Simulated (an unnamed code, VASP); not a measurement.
**HfTeS in two plane-wave programs**

Wanted: the spread between two codes on one cell, functional and k mesh. The cell is taken from a series of runs on this material, whose earlier steps may have relaxed, scaled, displaced or heated it; both programs get it as it stands.

Main program and level: unnamed code; plane waves, with VASP 6.6.1 beside it; PBEsol.

### Step 1. The starting structure

The cell holds 3 atoms: 1 Hf, 1 S and 1 Te. Its edges and angles: a = 3.734 Å, b = 3.762 Å, c = 30.000 Å, α = 90.0°, β = 90.0°, γ = 119.8°. Vacuum lies along c.

### Step 2. VASP: zone-centre phonons, PBEsol

Second derivatives magnify differences that forces hide, and they need a tight electronic threshold.

Lines of VASP's logs that name or quote its potential files are left out.

INCAR reads:

```
SYSTEM = HfTeS
PREC = Accurate
ENCUT = 500
EDIFF = 1E-08
NELM = 120
ISMEAR = 1
SIGMA = 0.2
LREAL = .FALSE.
ALGO = Normal
GGA = PS
NBANDS = 17
LASPH = .TRUE.
LORBIT = 11
LWAVE = .FALSE.
LCHARG = .FALSE.
ISIF = 2
IBRION = 8
GGA_COMPAT = .FALSE.
NELMDL = -8
KPAR = 2
```

POSCAR reads:

```
HfTeS
1.0
    3.7343976054      0.0000000000      0.0000000000
   -1.8671988027      3.2664240260      0.0000000000
    0.0000000000      0.0000000000     30.0000000000
Hf S Te
1 1 1
Direct
    0.0001461443      0.0002922887      0.3389449777
    0.3323690372      0.6647380746      0.3819382255
    0.6674848183      0.3349696367      0.2757834635
```

KPOINTS reads:

```
Automatic mesh
0
Gamma
15 15 1
0 0 0
```

Potentials, in the order of the species: Hf_pv, S and Te (PBE family, release 64).

On the command line:

```console
mpirun -np 2 vasp_std
```

Numbers of over 12 decimals in the logs are rounded to 6 here.

The program printed:

```text
[banner, memory and clock lines left out]
running    2 mpi-ranks, on    1 nodes
 distrk:  each k-point on    1 cores,    2 groups
 distr:  one band on    1 cores,    1 groups

 POSCAR found type information on POSCAR HfS Te
 POSCAR found :  3 types and       3 ions
|                                                                             |
|               ----> ADVICE to this user running VASP <----                  |
|                                                                             |
|     You enforced a specific xc type in the INCAR file but a different       |
|     [... a line on the potential file left out ...]
|     I HOPE YOU KNOW WHAT YOU ARE DOING!                                     |
|                                                                             |

 LDA part: xc-table for (Slater+PW92), standard interpolation
 POSCAR, INCAR and KPOINTS ok, starting setup
 FFT: planning ... GRIDC
 FFT: planning ... GRID_SOFT
 FFT: planning ... GRID
 WAVECAR not read
 entering main loop
       N       E                     dE             d eps       ncg     rms          rms(c)
DAV:   1     0.104094662950E+03    0.10409E+03   -0.87285E+03  2696   0.874E+02
DAV:   2    -0.100909491728E+02   -0.11419E+03   -0.11105E+03  2880   0.159E+02
DAV:   3    -0.229387898459E+02   -0.12848E+02   -0.12779E+02  3154   0.529E+01
DAV:   4    -0.232132543245E+02   -0.27446E+00   -0.27394E+00  3453   0.923E+00
DAV:   5    -0.232175152155E+02   -0.42609E-02   -0.42598E-02  3392   0.993E-01
DAV:   6    -0.232175803738E+02   -0.65158E-04   -0.65150E-04  3504   0.104E-01
DAV:   7    -0.232175813764E+02   -0.10026E-05   -0.10027E-05  3351   0.122E-02
DAV:   8    -0.232175813957E+02   -0.19298E-07   -0.19044E-07  3536   0.151E-03    0.475E+01
DAV:   9    -0.220618332841E+02    0.11557E+01   -0.36800E+00  2515   0.864E+00    0.335E+01
DAV:  10    -0.220227247510E+02    0.39109E-01   -0.19872E+00  2849   0.721E+00    0.836E+00
DAV:  11    -0.219373648966E+02    0.85360E-01   -0.54730E-01  2765   0.367E+00    0.172E+00
DAV:  12    -0.219337574768E+02    0.36074E-02   -0.57450E-02  2785   0.121E+00    0.756E-01
DAV:  13    -0.219332566179E+02    0.50086E-03   -0.47662E-03  2952   0.391E-01    0.170E-01
DAV:  14    -0.219331229990E+02    0.13362E-03   -0.37808E-04  3138   0.107E-01    0.100E-01
[...]
DAV:  25    -0.219338416261E+02   -0.63093E-05   -0.21395E-07  2596   0.104E-03    0.617E-04
DAV:  26    -0.219338431792E+02   -0.15532E-05   -0.14551E-08  2541   0.337E-04    0.359E-04
DAV:  27    -0.219338440579E+02   -0.87870E-06   -0.11183E-08  2274   0.253E-04    0.126E-04
DAV:  28    -0.219338444835E+02   -0.42554E-06   -0.31114E-09  2352   0.158E-04    0.634E-05
DAV:  29    -0.219338445758E+02   -0.92289E-07   -0.79687E-11  2548   0.669E-05    0.442E-05
DAV:  30    -0.219338446144E+02   -0.38683E-07    0.21161E-10  2155   0.422E-05    0.326E-05
DAV:  31    -0.219338446295E+02   -0.15017E-07    0.26552E-10  2104   0.282E-05    0.107E-05
DAV:  32    -0.219338446308E+02   -0.13165E-08    0.33782E-10  1929   0.916E-06
   1 F= -.21933845E+02 E0= -.21934097E+02  d E =0.756346E-03
 Linear response reoptimize wavefunctions to high precision
DAV:   1    -0.219338446334E+02   -0.26216E-08    0.33846E-10  2089   0.110E-05
DAV:   2    -0.219338446334E+02   -0.90949E-11    0.33872E-10  1631   0.326E-06
 Linear response DOF=           9
 Linear response progress:
  Degree of freedom:   1/  9
       N       E                     dE             d eps       ncg     rms          rms(c)
RMM:   1    -0.217186532257E+00   -0.21719E+00    0.42636E+00  4065   0.130E+01
RMM:   2    -0.222505030157E+00   -0.53185E-02   -0.41197E-02  5831   0.131E+00    0.584E-01
RMM:   3    -0.222148764920E+00    0.35627E-03   -0.21015E-03  8290   0.220E-01    0.238E-01
RMM:   4    -0.221783101076E+00    0.36566E-03   -0.19699E-04  8166   0.768E-02    0.156E-01
RMM:   5    -0.221435891346E+00    0.34721E-03   -0.46527E-05  8346   0.433E-02    0.117E-02
[...]
RMM:   8    -0.105093502841E+00    0.10871E-04   -0.13057E-07  3854   0.163E-03    0.126E-03
RMM:   9    -0.105091822843E+00    0.16800E-05   -0.29616E-07  4164   0.583E-04    0.784E-04
RMM:  10    -0.105091857051E+00   -0.34209E-07   -0.73386E-08  4135   0.263E-04    0.292E-04
RMM:  11    -0.105090924334E+00    0.93272E-06   -0.82899E-08  3891   0.168E-04    0.406E-05
RMM:  12    -0.105090930954E+00   -0.66199E-08   -0.17154E-07  4311   0.759E-05    0.389E-05
RMM:  13    -0.105090970750E+00   -0.39796E-07   -0.94587E-08  4372   0.507E-05    0.390E-05
RMM:  14    -0.105091463161E+00   -0.49241E-06   -0.55627E-08  4294   0.962E-05    0.105E-04
RMM:  15    -0.105091137673E+00    0.32549E-06    0.29191E-07  3528   0.722E-05    0.519E-05
RMM:  16    -0.105091071250E+00    0.66423E-07   -0.21807E-07  3934   0.528E-05    0.379E-05
RMM:  17    -0.105091088826E+00   -0.17576E-07   -0.12115E-07  3707   0.437E-05    0.390E-05
RMM:  18    -0.105091037614E+00    0.51211E-07   -0.53102E-08  3868   0.460E-05    0.231E-05
RMM:  19    -0.105090900487E+00    0.13713E-06   -0.82922E-08  5615   0.565E-05    0.207E-05
RMM:  20    -0.105090916399E+00   -0.15912E-07   -0.24311E-07  3832   0.432E-05    0.146E-05
RMM:  21    -0.105090908703E+00    0.76963E-08   -0.62456E-08  3854   0.428E-05    0.829E-06
 first order change of Fermi-energy   0.39496E-01
[...]
RMM:  13    -0.139497944433E+00    0.67331E-06    0.14520E-07  4234   0.319E-04    0.325E-05
RMM:  14    -0.139497912995E+00    0.31438E-07    0.17178E-07  4167   0.158E-04    0.487E-05
[...]
RMM:  18    -0.139497925697E+00    0.14542E-07    0.24092E-07  3996   0.955E-05    0.225E-06
RMM:  19    -0.139497921072E+00    0.46251E-08    0.25085E-07  3798   0.846E-05    0.184E-06
RMM:  20    -0.139497926562E+00   -0.54903E-08    0.24301E-07  3665   0.815E-05    0.842E-07
RMM:  21    -0.139497926586E+00   -0.23435E-10    0.25726E-07  3290   0.795E-05    0.479E-07
RMM:  22    -0.139497925147E+00    0.14388E-08    0.24672E-07  3343   0.793E-05    0.170E-07
RMM:  23    -0.139497925174E+00   -0.26932E-10    0.25224E-07  3087   0.789E-05    0.227E-07
RMM:  24    -0.139497925429E+00   -0.25515E-09    0.24758E-07  2799   0.787E-05    0.101E-07
RMM:  25    -0.139497925370E+00    0.59085E-10    0.25308E-07  2870   0.787E-05    0.438E-08
 first order change of Fermi-energy  -0.14739E+01
 force on displaced ion       2 direction 3 :   0.000   0.094  -8.483
 Linear response progress:
  Degree of freedom:   7/  9
       N       E                     dE             d eps       ncg     rms          rms(c)
RMM:   1    -0.407829114903E-01   -0.40783E-01    0.28332E-02  9395   0.888E-01
RMM:   2    -0.416908195252E-01   -0.90791E-03   -0.17072E-03  7190   0.195E-01    0.234E-01
RMM:   3    -0.417829153886E-01   -0.92096E-04   -0.17926E-04  6873   0.669E-02    0.146E-01
RMM:   4    -0.419785935201E-01   -0.19568E-03   -0.69886E-05  6661   0.441E-02    0.105E-02
RMM:   5    -0.419527812748E-01    0.25812E-04   -0.43340E-06  7107   0.110E-02    0.629E-03
RMM:   6    -0.419410219515E-01    0.11759E-04   -0.76900E-07  7038   0.453E-03    0.186E-03
RMM:   7    -0.419422902111E-01   -0.12683E-05   -0.90728E-08  7200   0.138E-03    0.132E-03
RMM:   8    -0.419406689196E-01    0.16213E-05   -0.17031E-08  7097   0.548E-04    0.468E-04
RMM:   9    -0.419408103174E-01   -0.14140E-06   -0.60129E-08  7463   0.195E-04    0.229E-04
RMM:  10    -0.419408921600E-01   -0.81843E-07    0.15457E-08  7404   0.856E-05    0.112E-04
RMM:  11    -0.419408701307E-01    0.22029E-07    0.22044E-08  7417   0.445E-05    0.154E-05
RMM:  12    -0.419408496941E-01    0.20437E-07    0.19614E-08  7462   0.306E-05    0.100E-05
RMM:  13    -0.419408383013E-01    0.11393E-07   -0.86808E-10  6723   0.258E-05    0.153E-06
RMM:  14    -0.419408389737E-01   -0.67237E-09    0.22289E-09  5661   0.229E-05    0.454E-07
 first order change of Fermi-energy  -0.74680E-03
 force on displaced ion       3 direction 1 :  -2.787  -0.001   0.001
 Linear response progress:
  Degree of freedom:   8/  9
       N       E                     dE             d eps       ncg     rms          rms(c)
RMM:   1    -0.410341932499E-01   -0.41034E-01    0.28939E-02  5321   0.889E-01
RMM:   2    -0.419293041685E-01   -0.89511E-03   -0.17177E-03  4044   0.195E-01    0.236E-01
RMM:   3    -0.420223635878E-01   -0.93059E-04   -0.17213E-04  3862   0.664E-02    0.147E-01
RMM:   4    -0.422195609632E-01   -0.19720E-03   -0.70576E-05  3731   0.442E-02    0.104E-02
RMM:   5    -0.421934252008E-01    0.26136E-04   -0.42626E-06  3999   0.111E-02    0.629E-03
RMM:   6    -0.421821156583E-01    0.11310E-04   -0.71074E-07  3962   0.446E-03    0.205E-03
RMM:   7    -0.421831155339E-01   -0.99988E-06   -0.39476E-07  4103   0.132E-03    0.136E-03
RMM:   8    -0.421820123170E-01    0.11032E-05   -0.14270E-08  4096   0.524E-04    0.630E-04
RMM:   9    -0.421816544895E-01    0.35783E-06   -0.75550E-08  4222   0.217E-04    0.213E-04
RMM:  10    -0.421818835407E-01   -0.22905E-06   -0.40980E-08  4128   0.107E-04    0.128E-04
RMM:  11    -0.421818460651E-01    0.37476E-07   -0.17267E-08  4200   0.581E-05    0.122E-05
RMM:  12    -0.421818204700E-01    0.25595E-07   -0.28793E-08  4056   0.399E-05    0.932E-06
RMM:  13    -0.421818094383E-01    0.11032E-07   -0.42197E-08  3814   0.341E-05    0.237E-06
RMM:  14    -0.421818103458E-01   -0.90752E-09   -0.41114E-08  3411   0.317E-05    0.871E-07
 first order change of Fermi-energy  -0.16554E-01
 force on displaced ion       3 direction 2 :  -0.000  -2.811   0.078
 Linear response progress:
  Degree of freedom:   9/  9
       N       E                     dE             d eps       ncg     rms          rms(c)
RMM:   1    -0.804466024139E-01   -0.80447E-01    0.55317E-02  5249   0.956E-01
RMM:   2    -0.808516099417E-01   -0.40501E-03   -0.23467E-03  4121   0.234E-01    0.518E-01
RMM:   3    -0.807832296765E-01    0.68380E-04   -0.25994E-04  3747   0.814E-02    0.309E-01
RMM:   4    -0.808790233047E-01   -0.95794E-04   -0.10400E-04  3634   0.451E-02    0.459E-02
RMM:   5    -0.808493315287E-01    0.29692E-04   -0.18289E-05  3683   0.200E-02    0.136E-02
RMM:   6    -0.808426140649E-01    0.67175E-05   -0.14073E-06  3933   0.613E-03    0.827E-03
RMM:   7    -0.808347622468E-01    0.78518E-05   -0.64347E-07  4038   0.335E-03    0.262E-03
RMM:   8    -0.808392923502E-01   -0.45301E-05   -0.82183E-08  3912   0.131E-03    0.190E-03
RMM:   9    -0.808406287979E-01   -0.13364E-05   -0.28445E-08  4125   0.504E-04    0.119E-03
RMM:  10    -0.808412816465E-01   -0.65285E-06    0.45834E-08  3908   0.356E-04    0.399E-04
RMM:  11    -0.808427132406E-01   -0.14316E-05    0.14701E-07  3916   0.273E-04    0.153E-04
RMM:  12    -0.808433659204E-01   -0.65268E-06    0.11932E-07  4183   0.235E-04    0.174E-04
RMM:  13    -0.808441747033E-01   -0.80878E-06    0.10969E-07  4264   0.274E-04    0.581E-05
RMM:  14    -0.808442373769E-01   -0.62674E-07    0.16633E-07  4266   0.112E-04    0.294E-05
[...]
RMM:  20    -0.808443014136E-01   -0.28961E-08    0.18101E-07  3720   0.452E-05    0.747E-07
RMM:  21    -0.808443009178E-01    0.49587E-09    0.18047E-07  3379   0.419E-05    0.111E-06
RMM:  22    -0.808443010472E-01   -0.12941E-09    0.18090E-07  3642   0.421E-05    0.900E-07
RMM:  23    -0.808443009630E-01    0.84169E-10    0.18117E-07  2671   0.408E-05    0.421E-07
RMM:  24    -0.808443009235E-01    0.39482E-10    0.18055E-07  2753   0.410E-05    0.257E-07
RMM:  25    -0.808443008344E-01    0.89170E-10    0.18094E-07  2395   0.408E-05    0.197E-07
RMM:  26    -0.808443009548E-01   -0.12040E-09    0.18040E-07  2213   0.408E-05    0.102E-07
RMM:  27    -0.808443010288E-01   -0.74020E-10    0.18084E-07  2158   0.408E-05    0.772E-08
 first order change of Fermi-energy  -0.80009E+00
 force on displaced ion       3 direction 3 :   0.000   0.067  -9.258
 Linear response finished
```

From OUTCAR (step 2):

```text
ion  position               nearest neighbor table
   1  0.000  0.000  0.339-   2 2.52   2 2.52   2 2.52   3 2.88   3 2.88   3 2.88
   2  0.332  0.665  0.382-   1 2.52   1 2.52   1 2.52
   3  0.667  0.335  0.276-   1 2.88   1 2.88   1 2.88

  LATTYP: Found a base centered orthorhombic cell.
 ALAT       =     3.7343976054
 B/A-ratio  =     1.7493713156
 C/A-ratio  =     8.0334241744

 Subroutine GETGRP returns: Found  2 space group operations
 (whereof  2 operations were pure point group operations)

The static configuration has the point symmetry C_1h.

 Found     64 irreducible k-points:

   k-points           NKPTS =     64   k-points in BZ     NKDIM =     64   number of bands    NBANDS=     17

   dimension x,y,z NGX =    28 NGY =   28 NGZ =  224
   dimension x,y,z NGXF=    56 NGYF=   56 NGZF=  448

   ENCUT  =  500.0 eV  36.75 Ry    6.06 a.u.   6.81  6.86 54.70*2*pi/ulx,y,z

   NELECT =      22.0000    total number of electrons

 k-points in reciprocal lattice and weights: Automatic mesh
   0.00000000  0.00000000  0.00000000       0.004
   0.06666667  0.00000000  0.00000000       0.018
   0.13333333  0.00000000  0.00000000       0.018
   0.20000000 -0.00000000  0.00000000       0.018
   0.26666667  0.00000000  0.00000000       0.018
   0.33333333 -0.00000000  0.00000000       0.018
   0.40000000  0.00000000  0.00000000       0.018
   0.46666667 -0.00000000  0.00000000       0.018
   0.00000000  0.06666667  0.00000000       0.009
[...]
0.00000000  0.46666667  0.00000000       0.009
   0.06666667  0.46666667  0.00000000       0.009

 average (electrostatic) potential at core
       1 -45.7378       2 -94.5518       3 -96.4342

  Total       -0.1966362     -0.5461446     -0.0864793      0.0000000      0.0019131      0.0000000
  in kB       -0.8609139     -2.3911337     -0.3786244      0.0000000      0.0083761      0.0000000
  external PRESSURE =      -1.2102240 kB  Pullay stress =       0.0000000 kB

  energy-cutoff  :      500.00
  volume of cell :      365.94
      direct lattice vectors                 reciprocal lattice vectors
     3.734397605  0.000000000  0.000000000     0.267780806  0.153072594  0.000000000
    -1.867198803  3.266424026  0.000000000     0.000000000  0.306145189  0.000000000
     0.000000000  0.000000000 30.000000000     0.000000000  0.000000000  0.033333333

 POSITION                                       TOTAL-FORCE (eV/Angst)
 -----------------------------------------------------------------------------------
     -0.00000      0.00095     10.16835         0.000000      0.000632      0.023296
     -0.00000      2.17132     11.45815        -0.000000      0.000270     -0.036259
      1.86720      1.09415      8.27350        -0.000000     -0.000902      0.012963
 -----------------------------------------------------------------------------------
    total drift:                                0.000000     -0.000135     -0.000254

 Eigenvectors and eigenvalues of the dynamical matrix
 ----------------------------------------------------

   1 f  =    8.679791 THz    54.536737 2PiTHz  289.526670 cm-1    35.896716 meV
             X         Y         Z           dx          dy          dz
     -0.000000  0.000955 10.168349    -0.000000    0.010714   -0.411003
     -0.000000  2.171316 11.458147     0.000000   -0.027525    0.910666
      1.867199  1.094153  8.273504    -0.000000    0.001339    0.029818

   2 f  =    6.849795 THz    43.038534 2PiTHz  228.484582 cm-1    28.328465 meV
             X         Y         Z           dx          dy          dz
     -0.000000  0.000955 10.168349    -0.000000   -0.287838   -0.008878
     -0.000000  2.171316 11.458147     0.000000    0.947728    0.028346
      1.867199  1.094153  8.273504    -0.000000   -0.134405   -0.003762

   3 f  =    6.846554 THz    43.018166 2PiTHz  228.376453 cm-1    28.315059 meV
             X         Y         Z           dx          dy          dz
     -0.000000  0.000955 10.168349    -0.286733    0.000000    0.000000
     -0.000000  2.171316 11.458147     0.948200   -0.000000   -0.000000
      1.867199  1.094153  8.273504    -0.136754    0.000000    0.000000

   4 f  =    5.330934 THz    33.495249 2PiTHz  177.820831 cm-1    22.046963 meV
             X         Y         Z           dx          dy          dz
     -0.000000  0.000955 10.168349     0.000000   -0.005449    0.550570
     -0.000000  2.171316 11.458147    -0.000000   -0.006438    0.274153
      1.867199  1.094153  8.273504    -0.000000    0.009792   -0.788381

   5 f  =    2.739220 THz    17.211024 2PiTHz   91.370529 cm-1    11.328497 meV
             X         Y         Z           dx          dy          dz
     -0.000000  0.000955 10.168349    -0.000000   -0.623905   -0.007635
     -0.000000  2.171316 11.458147    -0.000000   -0.079278    0.000051
      1.867199  1.094153  8.273504     0.000000    0.777375    0.009299

   6 f  =    2.719805 THz    17.089036 2PiTHz   90.722915 cm-1    11.248203 meV
             X         Y         Z           dx          dy          dz
     -0.000000  0.000955 10.168349     0.625316   -0.000000   -0.000000
     -0.000000  2.171316 11.458147     0.077095   -0.000000   -0.000000
      1.867199  1.094153  8.273504    -0.776554    0.000000    0.000000

   7 f/i=    0.001165 THz     0.007318 2PiTHz    0.038850 cm-1     0.004817 meV
             X         Y         Z           dx          dy          dz
     -0.000000  0.000955 10.168349     0.000000    0.464935   -0.558156
     -0.000000  2.171316 11.458147     0.000000    0.196973   -0.236548
      1.867199  1.094153  8.273504     0.000000    0.393414   -0.471984

   8 f/i=    0.001963 THz     0.012333 2PiTHz    0.065473 cm-1     0.008118 meV
             X         Y         Z           dx          dy          dz
     -0.000000  0.000955 10.168349     0.000000   -0.558196   -0.465052
     -0.000000  2.171316 11.458147     0.000000   -0.236494   -0.196896
      1.867199  1.094153  8.273504     0.000000   -0.471964   -0.393314

   9 f/i=    0.003613 THz     0.022699 2PiTHz    0.120503 cm-1     0.014940 meV
             X         Y         Z           dx          dy          dz
     -0.000000  0.000955 10.168349     0.725785    0.000000    0.000000
     -0.000000  2.171316 11.458147     0.308178    0.000000    0.000000
      1.867199  1.094153  8.273504     0.615030    0.000000    0.000000

 ELASTIC MODULI CONTR FROM IONIC RELAXATION (kBar)
 Direction    XX          YY          ZZ          XY          YZ          ZX
 --------------------------------------------------------------------------------
 XX        -101.6835    -62.6773   -133.9946     -0.0000     48.4817      0.0000
 YY         -62.6773    -98.1445   -132.0561     -0.0000    -44.6884      0.0000
 ZZ        -133.9946   -132.0561   -231.0046     -0.0000      1.5439      0.0000
 XY          -0.0000     -0.0000     -0.0000    -21.8796      0.0000     46.8857
 YZ          48.4817    -44.6884      1.5439      0.0000   -126.5806     -0.0000
 ZX           0.0000      0.0000      0.0000     46.8857     -0.0000   -106.1983
 --------------------------------------------------------------------------------
```

(Part 1 of 2 ends here.)

[Lines on the potential files, build, host, timing and source positions are cut from VASP's logs without a mark.]

[Logs are printed without paths, hosts, clocks, repeated set-up lines and the standing remarks that a program may print on its own settings, such as how far it seeks lower states.]

[Hosts, paths, dates, database ids (printed as entryN), source tags and the programs' standing remarks are cut or masked in the printed files.]

[VASP runs that did not converge can be left out without a line of their own.]
